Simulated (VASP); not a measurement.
Level of theory: PBE GGA, VASP's PBE PAW potentials (set 64) (plane waves; VASP).

VASP input:

### POSCAR
```
Li2Se
1
    0.0000000000     3.0000000000     3.0000000000
    3.0000000000     0.0000000000     3.0000000000
    3.0000000000     3.0000000000     0.0000000000
Li Se
2 1
Direct
  0.2500000000   0.2500000000   0.2500000000
  0.7500000000   0.7500000000   0.7500000000
  0.0000000000   0.0000000000   0.0000000000
```

KPOINTS:
```
Automatic mesh
0
Gamma
7 7 7
0 0 0
```

**INCAR**
```
SYSTEM = Li2Se
PREC = Accurate
ENCUT = 520
EDIFF = 1E-6
NELM = 100
ALGO = Normal
LREAL = .FALSE.
LASPH = .TRUE.
ISMEAR = 0
SIGMA = 0.05
GGA = PE
LMAXMIX = 4
LWAVE = .FALSE.
LCHARG = .FALSE.
ISIF = 2
AMIX = 0.1
BMIX = 1.0
IMIX = 4
```

POTCAR, in this order: Li_sv Se (PBE.64 set). Program: vasp_std.

The resulting files:

File OSZICAR:
```
       N       E                     dE             d eps       ncg     rms          rms(c)
DAV:   1     0.356736315557E+02    0.35674E+02   -0.55462E+03   400   0.117E+03
DAV:   2    -0.534465062539E+01   -0.41018E+02   -0.39718E+02   512   0.184E+02
DAV:   3    -0.110881914450E+02   -0.57435E+01   -0.57274E+01   684   0.538E+01
DAV:   4    -0.113112802467E+02   -0.22309E+00   -0.22292E+00   588   0.120E+01
DAV:   5    -0.113147533540E+02   -0.34731E-02   -0.34727E-02   584   0.146E+00    0.274E+00
DAV:   6    -0.112377929921E+02    0.76960E-01   -0.35320E-02   468   0.103E+00    0.244E+00
DAV:   7    -0.111229913165E+02    0.11480E+00   -0.63427E-01   430   0.345E+00    0.138E+00
DAV:   8    -0.111322095473E+02   -0.92182E-02   -0.57997E-02   524   0.154E+00    0.130E-01
DAV:   9    -0.111326009130E+02   -0.39137E-03   -0.21799E-03   566   0.368E-01    0.159E-01
DAV:  10    -0.111325857571E+02    0.15156E-04   -0.28162E-04   532   0.986E-02    0.980E-02
DAV:  11    -0.111328119490E+02   -0.22619E-03   -0.56927E-04   420   0.194E-01    0.582E-02
DAV:  12    -0.111328262251E+02   -0.14276E-04   -0.50850E-05   474   0.812E-02    0.936E-03
DAV:  13    -0.111328253931E+02    0.83207E-06   -0.11365E-06   506   0.121E-02
   1 F= -.11132825E+02 E0= -.11132825E+02  d E =-.248291E-16
```

### OUTCAR
```
------------------------ aborting loop because EDIFF is reached ----------------------------------------
  FORCE on cell =-STRESS in cart. coord.  units (eV):
  Direction    XX          YY          ZZ          XY          YZ          ZX
  --------------------------------------------------------------------------------------
  Total        0.0358710      0.0358710      0.0358710      0.0000000      0.0000000      0.0000000
  in kB        1.0642907      1.0642907      1.0642907      0.0000000      0.0000000      0.0000000
  external PRESSURE =       1.0642907 kB  Pullay stress =       0.0000000 kB
  volume of cell :       54.00
      direct lattice vectors                 reciprocal lattice vectors
     0.000000000  3.000000000  3.000000000    -0.166666667  0.166666667  0.166666667
     3.000000000  0.000000000  3.000000000     0.166666667 -0.166666667  0.166666667
     3.000000000  3.000000000  0.000000000     0.166666667  0.166666667 -0.166666667
 POSITION                                       TOTAL-FORCE (eV/Angst)
 -----------------------------------------------------------------------------------
      1.50000      1.50000      1.50000         0.000000      0.000000      0.000000
      4.50000      4.50000      4.50000        -0.000000     -0.000000     -0.000000
      0.00000      0.00000      0.00000        -0.000000     -0.000000     -0.000000
 -----------------------------------------------------------------------------------
    total drift:                                0.000000     -0.000000      0.000000
  FREE ENERGIE OF THE ION-ELECTRON SYSTEM (eV)
  ---------------------------------------------------
  free  energy   TOTEN  =       -11.1328253931 eV

  energy  without entropy=      -11.1328253931  energy(sigma->0) =      -11.13282539
```
(Selected blocks of OUTCAR.)

The compound is Li2Se in the antifluorite structure. The cell was not relaxed at this level. The run is one of a series of settings (AMIX = 0.1, BMIX = 1.0, IMIX = 4 against the base run), some of them coarse on purpose.
